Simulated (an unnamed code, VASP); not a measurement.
# Cross-check of Sn2C between VASP and the unnamed code, part 2 of 2

Wanted: the spread between two codes on one cell, functional and k mesh. The cell is generated by rule, not measured, and may not be a known phase. The cell is taken from a series of runs on this material, whose earlier steps may have relaxed, scaled, displaced or heated it; both programs get it as it stands.

VASP 6.6.1 and the unnamed code.

So far: Set-up; VASP: zone-centre phonons, PBEsol.

The structure was built from a prototype and need not be the compound's stable phase.

## (3) the unnamed code: zone-centre phonons, PBEsol

Level of this step: the unnamed code beside VASP: Kohn-Sham DFT, plane waves, PBEsol (unnamed code).

The unnamed code runs on its default PAW (the set named soft_2) files.

The same cell, functional, mesh and smearing now go to the unnamed code, which takes its cutoff from its data sets.

Input file input.yaml:

```yaml
crystal:
  lattice:
    - [0.0, 3.1280718686, 3.1280718686]
    - [3.1280718686, 0.0, 3.1280718686]
    - [3.1280718686, 3.1280718686, 0.0]
  atoms:
    - { symbol: C, position: [0.0, 0.0, 0.0] }
    - { symbol: Sn, position: [0.25, 0.25, 0.25] }
    - { symbol: Sn, position: [0.75, 0.75, 0.75] }
kpoints:
  mp_grid: { grid: [12, 12, 12] }
hamiltonian:
  xc: pbesol
scf:
  occupations: { method: methfessel_paxton, width: 0.2 }
output:
  eigenvalues: true
phonons:
  method: dfpt
  qmesh: [4, 4, 4]
  temperatures: { t_max: 1000, t_step: 50 }
  qpath:
    path:
      - [[0.0, 0.0, 0.0], [0.5, 0.0, 0.5], [0.625, 0.25, 0.625]]
      - [[0.375, 0.375, 0.75], [0.0, 0.0, 0.0], [0.5, 0.5, 0.5], [0.5, 0.25, 0.75], [0.5, 0.0, 0.5]]
    npoints: 10
```

Run with:

```sh
> dft run input.yaml --threads 4 --pin off --max-ram 7168MiB --backend cpu --events-out ev --progress --plain --runs-dir out
```

Numbers of over 12 decimals in the logs are rounded to 6 here.

What it wrote:

```text
Warning: phonons: the dynamical matrix that this run interpolates holds no multipole term above the dipole-dipole one, and a site of this crystal is no centre of inversion, so its interpolated transverse optical and acoustic branches and sound speeds can stay off near Gamma, and the density of states and the thermodynamics with them. What a run solves at a wave vector of phonons.qpoints, Gamma apart, where the deck admits one, is free of this, and under fd what a larger phonons.supercell samples
Engine: dft, aarch64-unknown-linux-gnu
Pseudopotentials: kind: paw
Pseudopotential: C, paw, valence charge 4, recommended cutoff 420 eV (normal), C.paw
Pseudopotential: Sn, paw, valence charge 14, recommended cutoff 420 eV (normal), Sn.paw
Functional definition: PBEsol
  exchange = pbesol_x
  correlation = pbesol_c
Crystal: 3 atoms, lattice volume = 61.215 Å³
Basis set: ecut = 420 eV, 1243 PW (Γ), exchange–correlation on 60×60×60 points (8 copies of the dense FFT grid, shifted against one another)
Bands: 20, of which v1, the nominal top of the filled ones, is band 16 counted from 1 (15 counted from 0)
Symmetry: 48 space group operations
k-points: 72 of 1728
Non-local potential: C, projectors of the file, l = 0: 2, l = 1: 2, l = 2: 1
Non-local potential: Sn, projectors of the file, l = 0: 2, l = 1: 2, l = 2: 2, l = 3: 2
PAW form: soft (Blöchl's): semilocal exchange-correlation on the pseudo side does not see the compensation charge
PAW frozen core: C, regenerated for the run's functional, and the local potential with it (the file was generated under x = pbe(κ = 0.804, μ = 0.219515), c = pbe(β = 0.066725))
PAW frozen core: Sn, regenerated for the run's functional, and the local potential with it (the file was generated under x = pbe(κ = 0.804, μ = 0.219515), c = pbe(β = 0.066725))
PAW one-centre angular grid: C, 110 points (default); XC on 64 Gauss nodes
PAW one-centre angular grid: Sn, 590 points (default); XC on 64 Gauss nodes
Initial density: superposition of atomic densities (neutral atoms: chi_scale 0, normalization atom), corrected by the library's trained network
Initial wavefunctions: pseudopotential atomic-orbital guess
Functional: x = pbesol(κ = 0.804, μ = 0.123457), c = pbesol(β = 0.046)
SCF iter   1: F=—  HF=-12142.222407 eV  |F-HF|=—  |Δ(HF+E_count)|=         —  Δρ=1.18e-2  dr2=1.53e-1  ethr=1.77e-3  ⟨swp⟩=5.3  Hψ=6731  notcnv=0
preconditioner: auto → Kerker (q_TF=auto, 2.449 Å⁻¹)  [metal: Δε(μ)=0.052 eV  Ē_g=17.831 eV  σ=0.200 eV  W_gap=0.21  n_scr=14 (ndim 8)  ℏωp=26.8 eV  f_vac=0.000  D(μ)=0.59/eV (n_scr^D=0)]
SCF iter   2: F=—  HF=-12142.191040 eV  |F-HF|=—  |Δ(HF+E_count)|=   3.14e-2  S|Δr|=    0.00e0  Δρ=2.39e-3  dr2=3.97e-3  ethr=4.80e-4  ⟨swp⟩=1.0  Hψ=2018  notcnv=0
SCF iter   3: F=—  HF=-12142.190279 eV  |F-HF|=—  |Δ(HF+E_count)|=   7.61e-4  S|Δr|=    0.00e0  Δρ=1.11e-3  dr2=5.37e-4  ethr=1.24e-5  ⟨swp⟩=2.6  Hψ=2534  notcnv=0
SCF iter   4: F=—  HF=-12142.190231 eV  |F-HF|=—  |Δ(HF+E_count)|=   4.81e-5  S|Δr|=    0.00e0  Δρ=2.74e-4  dr2=5.79e-5  ethr=1.68e-6  ⟨swp⟩=1.0  Hψ=1440  notcnv=0
SCF iter   5: F=—  HF=-12142.190228 eV  |F-HF|=—  |Δ(HF+E_count)|=   3.04e-6  S|Δr|=    0.00e0  Δρ=7.97e-5  dr2=6.82e-6  ethr=1.81e-7  ⟨swp⟩=1.8  Hψ=1764  notcnv=0
SCF iter   6: F=—  HF=-12142.190234 eV  |F-HF|=—  |Δ(HF+E_count)|=   5.65e-6  S|Δr|=    0.00e0  Δρ=2.61e-5  dr2=1.01e-6  ethr=2.13e-8  ⟨swp⟩=2.1  Hψ=1869  notcnv=0
SCF iter   7: F=—  HF=-12142.190232 eV  |F-HF|=—  |Δ(HF+E_count)|=   1.81e-6  S|Δr|=    0.00e0  Δρ=7.72e-6  dr2=3.73e-8  ethr=3.14e-9  ⟨swp⟩=2.0  Hψ=1792  notcnv=0
SCF iter   8: F=—  HF=-12142.190232 eV  |F-HF|=—  |Δ(HF+E_count)|=   6.22e-9  S|Δr|=    0.00e0  Δρ=1.06e-6  dr2=5.54e-10  ethr=1.17e-10  ⟨swp⟩=3.0  Hψ=2711  notcnv=0
SCF iter   9: F=—  HF=-12142.190232 eV  |F-HF|=—  |Δ(HF+E_count)|=  5.46e-11  S|Δr|=    0.00e0  Δρ=1.38e-7  dr2=1.04e-11  ethr=1.73e-12  ⟨swp⟩=2.6  Hψ=2667  notcnv=0
SCF iter  10: F=-12142.190232 eV  HF=-12142.190232 eV  |F-HF|=3.64e-12  |Δ(HF+E_count)|=  3.64e-12  S|Δr|=    0.00e0  Δρ=1.75e-8  dr2=1.50e-13  ethr=1.00e-12  ⟨swp⟩=5.1  Hψ=5631  notcnv=0
SCF 1 converged in 10 iterations: F = -12142.190232 eV  dr2 = 1.50e-13
  greatest PAW one-centre occupation: 0.992 electrons in one spin orbital (limit 2), on the Sn atom at site 2 (counted from 0), in its partial waves of l = 2
Initial density: read from a saved state, or passed on in memory by an earlier SCF of this step, an earlier step, the calling program or the single point that the run made first
iter 1 solved again at ethr=2.12e-7 eV; its pass at ethr=3.10e-3 eV (dr2=6.78e-5 eV) is discarded
SCF iter   1: F=—  HF=-12142.190233 eV  |F-HF|=—  |Δ(HF+E_count)|=         —  Δρ=9.82e-7  dr2=6.52e-10  ethr=2.12e-7  ⟨swp⟩=2.5  Hψ=10078  notcnv=0
eigensolver tolerance schedule: the retry pair's looser diagonalisation over-reported the residual by 104003.74 of it (diagonalisation noise at an unbounded share of the residual, at the tolerance the schedule requests for it); recorded, not acted on — ethr = c·dr2/N_el stays at c = 1.0e-1
preconditioner: auto → Kerker (q_TF=auto, 2.449 Å⁻¹)  [metal: Δε(μ)=0.053 eV  Ē_g=17.781 eV  σ=0.200 eV  W_gap=0.22  n_scr=14 (ndim 8)  ℏωp=26.8 eV  f_vac=0.000  D(μ)=0.59/eV (n_scr^D=0)]
[...]
NSCF: frozen V_eff on 72 k-points
NSCF: frozen V_eff on 163 k-points
DFPT response loops at q = (0, 0, 0) (fractional): preconditioner auto → Kerker (q_TF=auto, 2.449 Å⁻¹) (partly filled bands, converged f_vac=0.000); β = 1.00, the filter's whole step (`scf.mixing.beta` (0.50) is not read by the response loops under this deck's `scf.mixing.preconditioner`; to damp them name `kerker` or `kerker_dos`, under which they read `scf.mixing.beta`, and type it under 1.00, their step now; both keys bind the ground state too); Broyden in place of MSR1
NSCF: frozen V_eff on 1872 k-points
DFPT response loops at q = (0, 0, 0.25) (fractional): mixed as the last ones told, above
NSCF: frozen V_eff on 952 k-points
DFPT response loops at q = (0, 0, -0.5) (fractional): mixed as the last ones told, above
NSCF: frozen V_eff on 1020 k-points
DFPT response loops at q = (0, 0.25, 0.25) (fractional): mixed as the last ones told, above
NSCF: frozen V_eff on 3456 k-points
DFPT response loops at q = (0, 0.25, -0.5) (fractional): mixed as the last ones told, above
NSCF: frozen V_eff on 1872 k-points
DFPT response loops at q = (0, 0.25, -0.25) (fractional): mixed as the last ones told, above
NSCF: frozen V_eff on 560 k-points
DFPT response loops at q = (0, -0.5, -0.5) (fractional): mixed as the last ones told, above
NSCF: frozen V_eff on 1020 k-points
DFPT response loops at q = (0.25, -0.5, -0.25) (fractional): mixed as the last ones told, above
SCF converged after 10 iterations
Stability not checked: this state was not tested for a lower state beside it, because cold or Methfessel-Paxton smearing, or corrected tetrahedra, fill the levels in a way that the test cannot read (fill_not_monotonic; see scf.lower_state_search)
Free energy (F): -12142.190232 eV
Harris-Foulkes:  -12142.190232 eV  (|F-HF|=3.64e-12)
Internal energy: -12142.192581 eV  (E = F + TS)
E sigma→0 (E₀):  -12142.190819 eV
Entropy (-TS):   0.002349 eV (0.783 meV/atom)
Fermi energy:    10.861168 eV
--- Per-component energies (eV) ---
  E_band       = -149.989820
  E_kinetic    = 451.661416
  E_local      = -1760.041880  (includes V_loc(G=0)·N_el)
  E_nonlocal   = -33.234549
  E_hartree    = 1075.957749
  E_xc         = -805.586826
  E_vxc        = -251.933814  (∫ρ·V_xc dr)
  E_paw        = -8220.409750  (= ΣΔE_a)
  E_vpaw       = -708.356499  (= ΣTr[D̂ρ^β])
  E_aug_tail   = 0.000001  (compensation charges beyond the density's cutoff)
  E_ewald      = -2851.129522
  E_core_change = 0.590780  (= ΣΔE_core)
  E_smearing   = 0.002349  (= −TS)
  E_closure    = -0.000000  (closes the sum)
  Σ components = -12142.190232   (vs F -12142.190232, Δ=0.00e0)
--- Band table (eV; the first three rows and the last of 72) ---
  k-point 0: bands = [... 12 lower, 8.9630, 8.9630, 8.9630, 8.9972, 10.1785, 10.1785, 10.1785, 15.5057]
  k-point 1: bands = [... 12 lower, 8.0411, 8.8062, 8.8062, 9.1663, 10.3832, 10.3832, 11.1900, 15.2203]
  k-point 2: bands = [... 12 lower, 6.9360, 8.5195, 8.5195, 9.6762, 10.7748, 10.7748, 12.3983, 14.7711]
  k-point 71: bands = [... 12 lower, 2.9053, 5.5280, 10.3992, 10.3992, 10.4952, 11.7341, 14.7453, 14.7453]
--- Phonons (Γ-DFPT): 2 representative perturbations + reference (Σ response iterations 6) ---
  ASR residual: 7.518e-6 → 0.000e0 eV/Å²; symmetrization residual: 8.732e-7 eV/Å²
  ASR residual per site (eV/Å²): 4.87e-7 7.52e-6 7.52e-6
  Γ frequencies (cm⁻¹): -89.26 -89.26 -89.26 0.00 0.00 0.00 125.56 125.56 125.56
--- Phonons (arbitrary-q DFPT): 8 irreducible q on the 4×4×4 mesh ---
  q = [0.0000, 0.0000, 0.0000] (star 1, of the zone-centre solve; hermiticity 4.95e-7, symmetrization 4.31e-12): -89.26 -89.26 -89.26 -0.00 -0.00 -0.00 125.56 125.56 125.56
  q = [0.0000, 0.0000, 0.2500] (star 8, 2 solved perturbations on 936 of 1728 k-point pairs; hermiticity 2.26e-7, symmetrization 4.98e-12): -130.23 -130.23 -110.28 44.94 44.94 62.52 113.75 113.75 114.45
  q = [0.0000, 0.0000, -0.5000] (star 4, 2 solved perturbations on 476 of 1728 k-point pairs; hermiticity 2.19e-7, symmetrization 5.54e-12): -263.40 -187.82 -187.82 83.07 83.07 85.37 89.17 89.17 102.44
  q = [0.0000, 0.2500, 0.2500] (star 6, 4 solved perturbations in 1608 linear systems a pass and spin channel, the states on 510 of 1728 k-point pairs; hermiticity 5.82e-7, symmetrization 1.11e-12): -174.76 -174.76 -153.40 -25.32 -25.32 82.19 99.71 128.76 128.76
  q = [0.0000, 0.2500, -0.5000] (star 24, 4 solved perturbations in 5328 linear systems a pass and spin channel, the states on 1728 of 1728 k-point pairs; hermiticity 4.05e-7, symmetrization 2.23e-12): -264.94 -210.10 -156.90 -3.46 39.09 44.64 117.67 118.09 127.72
  q = [0.0000, 0.2500, -0.2500] (star 12, 4 solved perturbations in 2892 linear systems a pass and spin channel, the states on 936 of 1728 k-point pairs; hermiticity 3.00e-7, symmetrization 1.49e-12): -202.80 -167.08 -149.39 -38.26 84.42 84.45 92.11 95.67 130.76
  q = [0.0000, -0.5000, -0.5000] (star 3, 4 solved perturbations in 886 linear systems a pass and spin channel, the states on 280 of 1728 k-point pairs; hermiticity 3.21e-7, symmetrization 4.77e-13): -236.07 -236.07 -189.04 -50.10 -30.65 -30.65 128.13 128.13 139.12
  q = [0.2500, -0.5000, -0.2500] (star 6, 4 solved perturbations in 1544 linear systems a pass and spin channel, the states on 510 of 1728 k-point pairs; hermiticity 3.18e-7, symmetrization 1.39e-12): -230.18 -224.67 -224.67 -56.36 -28.85 84.45 84.45 134.12 136.86
  sum rule: each row above includes the acoustic sum rule's correction from the zone centre's row sums; it moved no ω² by more than (0.13 cm⁻¹)²
  mesh force constants: q→R imaginary residual 9.69e-18; ASR residual 7.518e-6 → 0.000e0 eV/Å²; symmetrization residual 1.332e-15 eV/Å²
  interpolated dispersion: 62 rows × 9 modes
  density of states and harmonic sums: on the 20×20×20 q-mesh, interpolated from the force constants of a 4×4×4 supercell (no non-analytic term)
  largest difference from the sums on the solved wave vectors: F 7.51e-2 eV, S 9.21e-5 and C_V 1.71e-5 eV/K
  zero-point energy: 0.028693 eV/cell   skipped modes (ω ≤ 0): 1020, of them read as no rigid motion or as one in doubt: 1017 (3.927e0 modes/cell left out, lowest -271.07 cm⁻¹)   left out of the sums: 4.36e-1 of the cell's modes: C_V's classical limit lies that fraction below 3 k_B per atom; for a crystal, a wire or a layer, F and S can be off by more, and a phonons.interpolated_qmesh denser along its periods is the remedy for the sampling
```

The job ended after 9.4 min (4 threads of Arm Neoverse V2, shared host; peak memory 4.3 GiB).

## (4) Side by side

Known differences besides the potentials themselves: VASP's run holds the zone centre alone; the cutoff is 420 eV in the unnamed code and 600 eV in VASP; the unnamed code makes its cores anew for this functional, VASP keeps those of its PBE data sets. Total energies have different zeros and are not compared.

Compared:

| quantity | unnamed code | VASP | difference |
| --- | --- | --- | --- |
| optical mode 1 to 3 (imaginary, printed as negative) (cm⁻¹) | -89.3 | -83.2 | -6.0 |
| optical mode 4 to 6 (cm⁻¹) | 125.6 | 125.7 | -0.12 % |

Modes are paired by rising frequency, not by their patterns, so a pair may set unlike modes beside each other; they are those without the splitting of longitudinal modes.

## (5) Outcome

| Property | Result |
| --- | --- |
| r.m.s. difference of the optical zone-centre modes, each program's sorted by frequency (zone-centre phonons, PBEsol) | 4.3 cm⁻¹ |

In words: The r.m.s. difference of the optical zone-centre modes, each program's sorted by frequency is 4.3 cm⁻¹ (zone-centre phonons, PBEsol). Such differences can come from data sets, numerical settings and the points named under the comparisons, not from the functional's error against experiment.

[Lines on the potential files, build, host, timing and source positions are cut from VASP's logs without a mark.]

[Logs are printed without paths, hosts, clocks, repeated set-up lines and the standing remarks that a program may print on its own settings, such as how far it seeks lower states.]

[Hosts, paths, dates, database ids (printed as entryN), source tags and the programs' standing remarks are cut or masked in the printed files.]

[VASP runs that did not converge can be left out without a line of their own.]
